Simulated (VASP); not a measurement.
Calculation: optB88-vdW, VASP's PBE PAW potentials (set 64) (plane waves; VASP).

A VASP calculation is set up with these files.

### INCAR
```
! general
SYSTEM   = TiC
PREC     = Accurate
ENCUT    = 520
LREAL    = F
LASPH    = T
ICHARG   = 11

! electronic loop
EDIFF    = 1E-7
NELM     = 100
ALGO     = Normal
LMAXMIX  = 4

! smearing
ISMEAR   = 0
SIGMA    = 0.05

! functional
GGA      = BO
LUSE_VDW = T
AGGAC    = 0.0
PARAM1   = 0.1833333333
PARAM2   = 0.22

! output
LWAVE    = F
LCHARG   = F
LORBIT   = 11
```

**POSCAR**
```
TiC
1.0
  0.0000000000   2.1675581818   2.1675581818
  2.1675581818   0.0000000000   2.1675581818
  2.1675581818   2.1675581818   0.0000000000
Ti C
1 1
Direct
  0.0000000000   0.0000000000   0.0000000000
  0.5000000000   0.5000000000   0.5000000000
```

KPOINTS:
```
k-points along high-symmetry lines
15
Line-mode
Reciprocal
  0.000000   0.000000   0.000000 ! GAMMA
  0.500000   0.000000   0.500000 ! X

  0.500000   0.000000   0.500000 ! X
  0.625000   0.250000   0.625000 ! U

  0.375000   0.375000   0.750000 ! K
  0.000000   0.000000   0.000000 ! GAMMA

  0.000000   0.000000   0.000000 ! GAMMA
  0.500000   0.500000   0.500000 ! L

  0.500000   0.500000   0.500000 ! L
  0.500000   0.250000   0.750000 ! W

  0.500000   0.250000   0.750000 ! W
  0.500000   0.000000   0.500000 ! X
```

POTCAR, in this order: Ti_sv C (PBE.64 set). Program: vasp_std. Read from the step before: CHGCAR.

The run wrote:

File OSZICAR:
```
       N       E                     dE             d eps       ncg     rms          rms(c)
DAV:   1     0.120374442454E+03    0.12037E+03   -0.87396E+03  2160   0.164E+03
DAV:   2    -0.355305500298E+01   -0.12393E+03   -0.11859E+03  2256   0.376E+02
DAV:   3    -0.116252885328E+02   -0.80722E+01   -0.75276E+01  3164   0.890E+01
DAV:   4    -0.118645450292E+02   -0.23926E+00   -0.23547E+00  2628   0.143E+01
DAV:   5    -0.118748341641E+02   -0.10289E-01   -0.10287E-01  3172   0.245E+00
DAV:   6    -0.118749542700E+02   -0.12011E-03   -0.12010E-03  2536   0.242E-01
DAV:   7    -0.118749572582E+02   -0.29882E-05   -0.29889E-05  3248   0.288E-02
DAV:   8    -0.118749572857E+02   -0.27529E-07   -0.27390E-07  2032   0.277E-03
   1 F= -.11874957E+02 E0= -.11874227E+02  d E =-.146120E-02
```

### OUTCAR
```
 val. band max:        9.5622277609   @ k =   0.5000   0.0536   0.5536

 cond. band min:       9.5925468771   @ k =   0.0714   0.0000   0.0714



 k-point     1 :       0.0000    0.0000    0.0000
  band No.  band energies     occupation
      1     -47.2603      2.00000
      2     -23.3930      2.00000
      3     -23.3930      2.00000
      4     -23.3930      2.00000
      5      -2.9938      2.00000
      6       9.9426      0.00000
      7       9.9426      0.00000
      8       9.9427      0.00000
      9      10.9025      0.00000
     10      10.9025      0.00000
     11      10.9070      0.00000
     12      10.9171      0.00000

 k-point     2 :       0.0357    0.0000    0.0357
  band No.  band energies     occupation
      1     -47.2591      2.00000
      2     -23.3989      2.00000
      3     -23.3951      2.00000
      4     -23.3951      2.00000
      5      -2.9560      2.00000
      6       9.8251      0.00000
      7       9.8251      0.00000
      8       9.9075      0.00000
      9      10.0348      0.00000
     10      10.9283      0.00000
     11      11.0520      0.00000
     12      11.0520      0.00000

 k-point     3 :       0.0714    0.0000    0.0714
  band No.  band energies     occupation
      1     -47.2556      2.00000
      2     -23.4161      2.00000
      3     -23.4012      2.00000
      4     -23.4012      2.00000
      5      -2.8446      2.00000
      6       9.1708      2.00000
      7       9.5925      0.82875
      8       9.5925      0.82870
      9       9.8052      0.00000
     10      10.9614      0.00000
     11      11.3769      0.00000
     12      11.3769      0.00000

 k-point     4 :       0.1071    0.0000    0.1071
  band No.  band energies     occupation
      1     -47.2499      2.00000
      2     -23.4435      2.00000
      3     -23.4110      2.00000
      4     -23.4109      2.00000
      5      -2.6657      2.00000
      6       8.3440      2.00000
      7       9.3580      2.00000
...
```

The density is held fixed in this step, so its total energy and stress have no physical meaning. TiC is a metal here: bands cross the Fermi level, and the space between the printed band maximum and minimum is no gap. The occupations come from the k-points of the path alone, so the Fermi level should be taken from a run on a uniform mesh.

The compound is TiC in the rock salt structure. It was relaxed first.
